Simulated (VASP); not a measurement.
Level of theory: r2SCAN meta-GGA, VASP's PBE PAW potentials (set 64) (plane waves; VASP 6.6.1).

Input for VASP

**INCAR**
```
LREAL = .False.   ! projection in real space or not
ISIF = 2   ! forces and stress, cell fixed
MAGMOM = 0.8
SIGMA = 0.1   ! width (eV)
ISPIN = 2
LWAVE = .False.
METAGGA = R2SCAN
LMIXTAU = .True.
ENCUT = 480
NELM = 100   ! most electronic steps
LCHARG = .False.
ISMEAR = 1   ! Methfessel-Paxton
PREC = Accurate
ALGO = Normal
LMAXMIX = 4
EDIFF = 1E-7   ! SCF stop (eV)
SYSTEM = Ni
LASPH = .True.
LORBIT = 10
```

### POSCAR
```
Ni
1
   -0.0000000000     1.7381331323     1.7381331323
    1.7381331323     0.0000000000     1.7381331323
    1.7381331323     1.7381331323     0.0000000000
Ni
1
Direct
  0.0000000000   0.0000000000   0.0000000000
```

File KPOINTS:
```
Automatic mesh
0
Gamma
16 16 16
0 0 0
```

POTCAR, in this order: Ni (PBE.64 set). Program: vasp_std.

The run wrote:

**OSZICAR**
```
       N       E                     dE             d eps       ncg     rms          rms(c)
DAV:   1     0.145902971090E+02    0.14590E+02   -0.47117E+03  5316   0.138E+03
DAV:   2    -0.138351300754E+02   -0.28425E+02   -0.27422E+02  5261   0.167E+02
DAV:   3    -0.142707179746E+02   -0.43559E+00   -0.43412E+00  6025   0.281E+01
DAV:   4    -0.142753199870E+02   -0.46020E-02   -0.46013E-02  6096   0.243E+00
DAV:   5    -0.142754397458E+02   -0.11976E-03   -0.11976E-03  6055   0.340E-01    0.110E+01
DAV:   6    -0.125077051812E+02    0.17677E+01   -0.28533E+01  5540   0.902E+01    0.872E+00
DAV:   7    -0.119548158765E+02    0.55289E+00   -0.76871E+00  5565   0.387E+01    0.244E+00
DAV:   8    -0.119507188839E+02    0.40970E-02   -0.38500E-02  5320   0.248E+00    0.172E+00
DAV:   9    -0.119423020874E+02    0.84168E-02   -0.62535E-02  5690   0.376E+00    0.536E-01
DAV:  10    -0.119433346694E+02   -0.10326E-02   -0.28742E-02  6146   0.234E+00    0.221E-01
DAV:  11    -0.119433168490E+02    0.17820E-04   -0.12205E-02  5449   0.170E+00    0.187E-01
DAV:  12    -0.119432088783E+02    0.10797E-03   -0.29321E-03  5681   0.837E-01    0.296E-02
DAV:  13    -0.119432173787E+02   -0.85004E-05   -0.31059E-05  5733   0.850E-02    0.121E-02
DAV:  14    -0.119432199460E+02   -0.25673E-05   -0.32472E-06  5541   0.222E-02    0.488E-03
DAV:  15    -0.119432204495E+02   -0.50353E-06   -0.21958E-06  5997   0.214E-02    0.918E-04
DAV:  16    -0.119432204030E+02    0.46482E-07   -0.25077E-08  2927   0.187E-03
   1 F= -.11943220E+02 E0= -.11943420E+02  d E =0.598330E-03  mag=     0.7502
```

OUTCAR:
```
------------------------ aborting loop because EDIFF is reached ----------------------------------------
  FORCE on cell =-STRESS in cart. coord.  units (eV):
  Direction    XX          YY          ZZ          XY          YZ          ZX
  --------------------------------------------------------------------------------------
  Total        0.0600871      0.0600871      0.0600871      0.0000000     -0.0000000      0.0000000
  in kB        9.1667003      9.1667003      9.1667003      0.0000000     -0.0000000      0.0000000
  external PRESSURE =       9.1667003 kB  Pullay stress =       0.0000000 kB
  volume of cell :       10.50
      direct lattice vectors                 reciprocal lattice vectors
     0.000000000  1.738133132  1.738133132    -0.287664961  0.287664961  0.287664961
     1.738133132  0.000000000  1.738133132     0.287664961 -0.287664961  0.287664961
     1.738133132  1.738133132  0.000000000     0.287664961  0.287664961 -0.287664961
 POSITION                                       TOTAL-FORCE (eV/Angst)
 -----------------------------------------------------------------------------------
      0.00000      0.00000      0.00000         0.000000      0.000000     -0.000000
 -----------------------------------------------------------------------------------
    total drift:                                0.000000     -0.000000      0.000000
  FREE ENERGIE OF THE ION-ELECTRON SYSTEM (eV)
  ---------------------------------------------------
  free  energy   TOTEN  =       -11.9432204030 eV

  energy  without entropy=      -11.9438187332  energy(sigma->0) =      -11.94341985

 total charge

# of ion       s       p       d       tot
------------------------------------------
    1        0.531   0.552   8.327   9.410

 magnetization (x)

# of ion       s       p       d       tot
------------------------------------------
    1       -0.009  -0.044   0.821   0.769
```
(Selected blocks of OUTCAR.)

The compound is Ni in the fcc structure. The cell was held fixed, and the pressure of 9.2 kB left in it shows that this isn't the equilibrium volume at these settings.
